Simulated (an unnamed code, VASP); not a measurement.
# Ge2H3 (H-capped Ge nanowire along [112]) in two plane-wave programs, part 2 of 2

One calculation is typed for both programs; each brings its own data sets. How far apart do they land? Of the first pair: The structure shown is the start of the unnamed-code relaxation below; VASP solves that cell, so the two are compared at the walk's first step.

VASP 6.6.1 and the unnamed code.

So far. Step 4 (Side by side): The forces differ by 16 meV/Å r.m.s., which is 3.4 % of the r.m.s. force of 0.472 eV/Å (both taken over all components). Where the cell holds vacuum, a pressure given here is an average over it and none of the material. Step 5 (unnamed code: relaxation, PBE): This is the run of step 2 again, met here at its other cell.

**6. VASP: single point, PBE, relaxed atoms in a fixed cell, pair 2**

Level of this step: PBE; plane waves and PAW (Ge_d, H) (VASP).

The same cell, functional, mesh and smearing now go to VASP, with its own data sets.

Contents of INCAR:

```
SYSTEM = Ge2H3
PREC = Accurate
ENCUT = 410
EDIFF = 1E-06
NELM = 120
ISMEAR = -1
SIGMA = 0.025
LREAL = Auto
ALGO = Normal
GGA = PE
NBANDS = 152
LORBIT = 11
LWAVE = .FALSE.
LCHARG = .FALSE.
ISIF = 2
LASPH = .TRUE.
GGA_COMPAT = .FALSE.
EFERMI = MIDGAP
```

Contents of POSCAR:

```
Ge2H3
1.0
   16.4988800000      0.0000000000      0.0000000000
    0.0000000000     19.1433100000      0.0000000000
    0.0000000000      0.0000000000     13.8592100000
Ge H
16 24
Direct
    0.4403200000      0.3925400000      0.0001600000
    0.4403300000      0.4362400000      0.1659700000
    0.4405100000      0.5642700000      0.1674500000
    0.4396500000      0.6078000000      0.3333300000
    0.5599000000      0.3926400000      0.2499700000
    0.5593800000      0.4360400000      0.4158800000
    0.5591700000      0.5641400000      0.4175200000
    0.5608400000      0.6069500000      0.0841300000
    0.4395800000      0.3926800000      0.4997000000
    0.4401300000      0.4360200000      0.6657700000
    0.4405100000      0.5641000000      0.6683000000
    0.4405900000      0.6070600000      0.8345700000
    0.5597000000      0.3923000000      0.7497200000
    0.5600100000      0.4356500000      0.9157500000
    0.5605500000      0.5636900000      0.9180800000
    0.5598700000      0.6074300000      0.5835500000
    0.3634100000      0.4174200000      0.9463900000
    0.4398100000      0.3117000000      0.9997600000
    0.3640600000      0.4099400000      0.2206500000
    0.3647100000      0.5908300000      0.1120700000
    0.3625400000      0.5826900000      0.3864800000
    0.4391600000      0.6886300000      0.3341400000
    0.5603600000      0.3118100000      0.2490800000
    0.6368400000      0.4176500000      0.1963700000
    0.6354700000      0.4096700000      0.4708500000
    0.6354400000      0.5905200000      0.3628900000
    0.6373300000      0.5813500000      0.1381200000
    0.5621800000      0.6877800000      0.0850500000
    0.4387400000      0.3118500000      0.4986900000
    0.3627600000      0.4179400000      0.4460800000
    0.3638100000      0.4096100000      0.7202000000
    0.3640800000      0.5907100000      0.6142800000
    0.4392600000      0.6878800000      0.8357900000
    0.3639100000      0.5814600000      0.8882000000
    0.6366600000      0.4170700000      0.6959200000
    0.5599300000      0.3114700000      0.7491800000
    0.6364400000      0.4089100000      0.9696400000
    0.6368000000      0.5901300000      0.8635500000
    0.5605500000      0.6882700000      0.5840900000
    0.6369800000      0.5822700000      0.6366800000
```

Contents of KPOINTS:

```
Automatic mesh
0
Gamma
1 1 1
0 0 0
```

PAW data sets: Ge_d and H (PBE family, release 64).

Run with:

```bash
$ mpirun -np 4 vasp_gam
```

Numbers of over 12 decimals in the logs are rounded to 6 here.

The program printed:

```text
[... set-up lines as in an earlier step ...]
 entering main loop
       N       E                     dE             d eps       ncg     rms          rms(c)
DAV:   1     0.175924733150E+04    0.17592E+04   -0.11162E+05   392   0.138E+03
DAV:   2     0.893969875591E+02   -0.16699E+04   -0.16402E+04   432   0.300E+02
DAV:   3    -0.144402820370E+03   -0.23380E+03   -0.23329E+03   424   0.148E+02
DAV:   4    -0.155108375456E+03   -0.10706E+02   -0.10657E+02   344   0.411E+01
[...]
DAV:  25    -0.148749048870E+03   -0.27313E-05   -0.16729E-07   232   0.601E-03    0.270E-04
DAV:  26    -0.148749056660E+03   -0.77898E-05   -0.40587E-07   216   0.471E-03    0.213E-04
DAV:  27    -0.148749056954E+03   -0.29431E-06   -0.10003E-07   232   0.293E-03
   1 F= -.14874906E+03 E0= -.14874906E+03  d E =0.000000E+00
```

Parts of OUTCAR (step 6):

```text
  Total       -2.4705610     -2.4624167     -0.8944729      0.0297199     -0.0083989      0.0181143
  in kB       -0.9042660     -0.9012850     -0.3273918      0.0108780     -0.0030741      0.0066301
  external PRESSURE =      -0.7109809 kB  Pullay stress =       0.0000000 kB

 POSITION                                       TOTAL-FORCE (eV/Angst)
 -----------------------------------------------------------------------------------
      7.26479      7.51451      0.00222        -0.015299     -0.024912     -0.013004
      7.26495      8.35108      2.30021        -0.021740     -0.008778      0.008844
      7.26792     10.80200      2.32072        -0.020461      0.006832     -0.012676
      7.25373     11.63530      4.61969        -0.015497      0.012000      0.012459
      9.23772      7.51643      3.46439         0.019402     -0.020324     -0.012368
      9.22914      8.34725      5.76377         0.016068     -0.001238      0.009921
      9.22568     10.79951      5.78650         0.021959     -0.000895     -0.008647
      9.25323     11.61903      1.16598         0.022994      0.025628      0.015411
      7.25258      7.51719      6.92545        -0.015101     -0.013869     -0.012784
      7.26165      8.34687      9.22705        -0.020724     -0.006954      0.006192
      7.26792     10.79874      9.26211        -0.022592     -0.000047     -0.010462
      7.26924     11.62114     11.56648        -0.018833      0.019695      0.008443
      9.23442      7.50992     10.39053         0.013623     -0.018890     -0.013853
      9.23954      8.33978     12.69157         0.018556     -0.002788      0.008458
[...]
-----------------------------------------------------------------------------------
    total drift:                               -0.001517      0.000371      0.007671

  FREE ENERGIE OF THE ION-ELECTRON SYSTEM (eV)
  ---------------------------------------------------
  free  energy   TOTEN  =      -148.7490569544 eV

  energy  without entropy=     -148.7490569544  energy(sigma->0) =     -148.74905695

[... 2 parts as in an earlier step ...]

[... 1 further part left out ...]
[key lines of the parts left out:]
E-fermi :  -3.1107
```

**7. Comparison**

Compared:

```csv
quantity,unnamed code,VASP,difference
gap on the k mesh (eV),3.876,3.881,-0.005
```

The largest component of a force difference here is 25 meV/Å. A gap on the mesh is an upper bound, since the band edges may lie between its points. Where the cell holds vacuum, a pressure given here is an average over it and none of the material.

**8. The unnamed code: single point, PBE, pair 3**

A single point takes one fixed geometry, so differences don't come from the geometry; what else differs is listed under the comparison.

The cell is taken from a series of runs on this material, whose earlier steps may have relaxed, scaled, displaced or heated it; both programs get it as it stands.

Contents of input.yaml:

```yaml
crystal:
  lattice:
    - [16.49888, 0.0, 0.0]
    - [0.0, 19.14331, 0.0]
    - [0.0, 0.0, 13.85921]
  atoms:
    - { symbol: Ge, position: [0.43979, 0.39104, 0.00281] }
    - { symbol: Ge, position: [0.43811, 0.43659, 0.16699] }
    - { symbol: Ge, position: [0.43823, 0.5634, 0.16744] }
    - { symbol: Ge, position: [0.4401, 0.60524, 0.33326] }
    - { symbol: Ge, position: [0.5609, 0.3928, 0.25082] }
    - { symbol: Ge, position: [0.56194, 0.43566, 0.41624] }
    - { symbol: Ge, position: [0.56164, 0.56295, 0.41756] }
    - { symbol: Ge, position: [0.56222, 0.60748, 0.08353] }
    - { symbol: Ge, position: [0.43766, 0.39508, 0.49987] }
    - { symbol: Ge, position: [0.43887, 0.4369, 0.66787] }
    - { symbol: Ge, position: [0.43945, 0.56437, 0.66808] }
    - { symbol: Ge, position: [0.44141, 0.60704, 0.83384] }
    - { symbol: Ge, position: [0.55972, 0.39226, 0.74947] }
    - { symbol: Ge, position: [0.56033, 0.43688, 0.91559] }
    - { symbol: Ge, position: [0.5619, 0.56427, 0.91483] }
    - { symbol: Ge, position: [0.56072, 0.60751, 0.58376] }
    - { symbol: H, position: [0.36052, 0.42083, 0.94705] }
    - { symbol: H, position: [0.4411, 0.31248, 0.00217] }
    - { symbol: H, position: [0.36526, 0.40973, 0.21789] }
    - { symbol: H, position: [0.36665, 0.58931, 0.11385] }
    - { symbol: H, position: [0.36285, 0.57963, 0.38417] }
    - { symbol: H, position: [0.43906, 0.68683, 0.3342] }
    - { symbol: H, position: [0.55906, 0.31283, 0.25134] }
    - { symbol: H, position: [0.63332, 0.42015, 0.19768] }
    - { symbol: H, position: [0.63596, 0.40994, 0.46965] }
    - { symbol: H, position: [0.63471, 0.59045, 0.36712] }
    - { symbol: H, position: [0.63541, 0.58014, 0.13844] }
    - { symbol: H, position: [0.56109, 0.68404, 0.08193] }
    - { symbol: H, position: [0.44038, 0.31378, 0.49904] }
    - { symbol: H, position: [0.36371, 0.42129, 0.4477] }
    - { symbol: H, position: [0.36408, 0.40905, 0.72036] }
    - { symbol: H, position: [0.36371, 0.59218, 0.61649] }
    - { symbol: H, position: [0.43969, 0.68846, 0.8317] }
    - { symbol: H, position: [0.36457, 0.57851, 0.88548] }
    - { symbol: H, position: [0.63754, 0.41756, 0.69897] }
    - { symbol: H, position: [0.56052, 0.31301, 0.75142] }
    - { symbol: H, position: [0.63712, 0.40937, 0.96511] }
    - { symbol: H, position: [0.63512, 0.59079, 0.86377] }
    - { symbol: H, position: [0.56072, 0.68659, 0.5808] }
    - { symbol: H, position: [0.63712, 0.58066, 0.63571] }
kpoints:
  mp_grid: { grid: [1, 1, 1] }
hamiltonian:
  xc: pbe
scf:
  occupations: { method: fermi_dirac, width: 0.025 }
output:
  forces: true
```

Run with:

```bash
$ dft run input.yaml --threads 4 --pin off --max-ram 8192MiB --backend cpu --events-out ev --progress --plain --runs-dir out
```

The program printed:

```text
[...]
Crystal: 40 atoms, lattice volume = 4377.337 Å³
Basis set: ecut = 420 eV, 85535 PW (Γ), exchange–correlation on 240×256×192 points (8 copies of the dense FFT grid, shifted against one another)
Bands: 164, of which v1, the nominal top of the filled ones, is band 124 counted from 1 (123 counted from 0)
Symmetry: 1 space group operations
[...]
k-points: 1
[...]
atom   5  Ge    -1.00908886     0.13160189     0.24280906
  atom   6  Ge    -0.84395365     0.15815493    -0.13799582
  atom   7  Ge    -0.97563159    -0.21167226     0.51371015
  atom   8  Ge    -0.78861968    -1.60073422    -0.26061460
[...]
atom  37  H      0.23394576    -0.06564202     0.18932385
  atom  38  H      0.84725088     0.32178435    -0.53611212
  atom  39  H      0.05021623     0.51130946     0.06583360
  atom  40  H      0.07255889     0.04741555     0.08823667
  max |Σ_I F_I| component: 5.50e-5 eV/Å
[key lines of the parts left out:]
SCF converged after 8 iterations
Free energy (F): -69095.405543 eV
Fermi energy:    -2.703097 eV
```

The job ended after 14 s (4 threads of Arm Neoverse V1, shared host; peak memory 2.7 GiB).

**9. VASP: single point, PBE, pair 3**

The same cell, functional, mesh and smearing now go to VASP, with its own data sets.

INCAR is that of step 6.

Contents of POSCAR:

```
Ge2H3
1.0
   16.4988800000      0.0000000000      0.0000000000
    0.0000000000     19.1433100000      0.0000000000
    0.0000000000      0.0000000000     13.8592100000
Ge H
16 24
Direct
    0.4397900000      0.3910400000      0.0028100000
    0.4381100000      0.4365900000      0.1669900000
    0.4382300000      0.5634000000      0.1674400000
    0.4401000000      0.6052400000      0.3332600000
    0.5609000000      0.3928000000      0.2508200000
    0.5619400000      0.4356600000      0.4162400000
    0.5616400000      0.5629500000      0.4175600000
    0.5622200000      0.6074800000      0.0835300000
    0.4376600000      0.3950800000      0.4998700000
    0.4388700000      0.4369000000      0.6678700000
    0.4394500000      0.5643700000      0.6680800000
    0.4414100000      0.6070400000      0.8338400000
    0.5597200000      0.3922600000      0.7494700000
    0.5603300000      0.4368800000      0.9155900000
    0.5619000000      0.5642700000      0.9148300000
    0.5607200000      0.6075100000      0.5837600000
    0.3605200000      0.4208300000      0.9470500000
    0.4411000000      0.3124800000      0.0021700000
    0.3652600000      0.4097300000      0.2178900000
    0.3666500000      0.5893100000      0.1138500000
    0.3628500000      0.5796300000      0.3841700000
    0.4390600000      0.6868300000      0.3342000000
    0.5590600000      0.3128300000      0.2513400000
    0.6333200000      0.4201500000      0.1976800000
    0.6359600000      0.4099400000      0.4696500000
    0.6347100000      0.5904500000      0.3671200000
    0.6354100000      0.5801400000      0.1384400000
    0.5610900000      0.6840400000      0.0819300000
    0.4403800000      0.3137800000      0.4990400000
    0.3637100000      0.4212900000      0.4477000000
    0.3640800000      0.4090500000      0.7203600000
    0.3637100000      0.5921800000      0.6164900000
    0.4396900000      0.6884600000      0.8317000000
    0.3645700000      0.5785100000      0.8854800000
    0.6375400000      0.4175600000      0.6989700000
    0.5605200000      0.3130100000      0.7514200000
    0.6371200000      0.4093700000      0.9651100000
    0.6351200000      0.5907900000      0.8637700000
    0.5607200000      0.6865900000      0.5808000000
    0.6371200000      0.5806600000      0.6357100000
```

KPOINTS is that of step 6.

Run with:

```bash
$ mpirun -np 4 vasp_gam
```

The program printed:

```text
[... set-up lines as in an earlier step ...]
 entering main loop
       N       E                     dE             d eps       ncg     rms          rms(c)
DAV:   1     0.178558397394E+04    0.17856E+04   -0.11143E+05   384   0.138E+03
DAV:   2     0.948451555998E+02   -0.16907E+04   -0.16633E+04   440   0.299E+02
DAV:   3    -0.142841932035E+03   -0.23769E+03   -0.23714E+03   424   0.148E+02
DAV:   4    -0.155143234085E+03   -0.12301E+02   -0.12258E+02   352   0.420E+01
[...]
DAV:  26    -0.148322576868E+03   -0.39611E-05   -0.22225E-07   208   0.358E-03    0.176E-04
DAV:  27    -0.148322578143E+03   -0.12751E-05   -0.10949E-07   232   0.292E-03    0.159E-04
DAV:  28    -0.148322578844E+03   -0.70105E-06   -0.36238E-08   224   0.246E-03
   1 F= -.14832258E+03 E0= -.14832258E+03  d E =0.000000E+00
```

OUTCAR, selected parts (step 9):

```text
  Total        1.2067758      3.1107524      1.0343596      0.3434557     -0.3309819     -0.4419526
  in kB        0.4416998      1.1385866      0.3785926      0.1257104     -0.1211448     -0.1617619
  external PRESSURE =       0.6529597 kB  Pullay stress =       0.0000000 kB

 POSITION                                       TOTAL-FORCE (eV/Angst)
 -----------------------------------------------------------------------------------
      7.25604      7.48580      0.03894        -0.398422      1.320843     -0.608422
      7.22832      8.35778      2.31435         1.174677      0.077014     -0.320471
      7.23030     10.78534      2.32059         1.365064     -0.118069      0.257111
      7.26116     11.58630      4.61872         0.212680      0.272701      0.023803
      9.25422      7.51949      3.47617        -0.984847      0.119945      0.233031
      9.27138      8.33997      5.76876        -0.821724      0.150791     -0.126942
      9.26643     10.77673      5.78705        -0.950232     -0.201291      0.501229
      9.27600     11.62918      1.15766        -0.768375     -1.570567     -0.249102
      7.22090      7.56314      6.92780         0.961482     -0.283702      0.363056
      7.24086      8.36371      9.25615         0.364574     -0.059443     -0.400632
      7.25043     10.80391      9.25906         0.375803      0.045087      0.081531
      7.28277     11.62075     11.55636        -0.163304      0.124186     -0.059554
      9.23475      7.50915     10.38706        -0.130811      0.513914      0.179931
      9.24482      8.36333     12.68935        -0.452881     -0.205262     -0.108632
[...]
-----------------------------------------------------------------------------------
    total drift:                                0.000568     -0.001042      0.007267

  FREE ENERGIE OF THE ION-ELECTRON SYSTEM (eV)
  ---------------------------------------------------
  free  energy   TOTEN  =      -148.3225788442 eV

  energy  without entropy=     -148.3225788442  energy(sigma->0) =     -148.32257884

[... 2 parts as in an earlier step ...]

[... 1 further part left out ...]
[key lines of the parts left out:]
E-fermi :  -3.0080
```

**10. Differences**

Both answers:

```csv
quantity,unnamed code,VASP,difference
gap on the k mesh (eV),3.860,3.865,-0.005
```

Forces on 7 of the 40 atoms, those with the largest forces and the largest differences (eV/Å; atoms numbered as in POSCAR):

```csv
atom,"unnamed code x, y, z","VASP x, y, z"
Ge1,"-0.389, 1.342, -0.603","-0.398, 1.321, -0.608"
Ge2,"1.202, 0.087, -0.335","1.175, 0.077, -0.320"
Ge3,"1.393, -0.128, 0.272","1.365, -0.118, 0.257"
Ge8,"-0.789, -1.601, -0.261","-0.768, -1.571, -0.249"
Ge15,"-0.796, -0.237, 0.923","-0.773, -0.227, 0.905"
H20,"-1.000, 0.419, -0.577","-0.972, 0.407, -0.559"
H28,"0.055, 1.451, 0.063","0.055, 1.410, 0.064"
```

The forces differ by 16 meV/Å r.m.s., which is 3.4 % of the r.m.s. force of 0.472 eV/Å (both taken over all components). A gap on the mesh is an upper bound, since the band edges may lie between its points. Where the cell holds vacuum, a pressure given here is an average over it and none of the material.

**11. Outcome**

```json
{
 "r.m.s. force difference (single point, PBE, start cell, pair 1)": "3.4 % of the r.m.s. force",
 "r.m.s. force difference (single point, PBE, relaxed atoms in a fixed cell, pair 2)": "13 meV/Å",
 "r.m.s. force difference (single point, PBE, pair 3)": "3.4 % of the r.m.s. force"
}
```

In words: The r.m.s. force difference is 3.4 % of the r.m.s. force (single point, PBE, start cell, pair 1), beyond the 3 % picked in this series as the mark of a large difference. What causes the difference of the single point, PBE, start cell, pair 1 pair stays open here. What causes the difference of the single point, PBE, relaxed atoms in a fixed cell, pair 2 pair stays open here. What causes the difference of the single point, PBE, pair 3 pair stays open here. 1 further pair of this series is not shown here. Such differences can come from data sets, numerical settings and the points named under the comparisons, not from the functional's error against experiment.

[Lines on the potential files, build, host, timing and source positions are cut from VASP's logs without a mark.]

[Logs are printed without paths, hosts, clocks, repeated set-up lines and the standing remarks that a program may print on its own settings, such as how far it seeks lower states.]

[Hosts, paths, dates, database ids (printed as entryN), source tags and the programs' standing remarks are cut or masked in the printed files.]

[VASP runs that did not converge can be left out without a line of their own.]
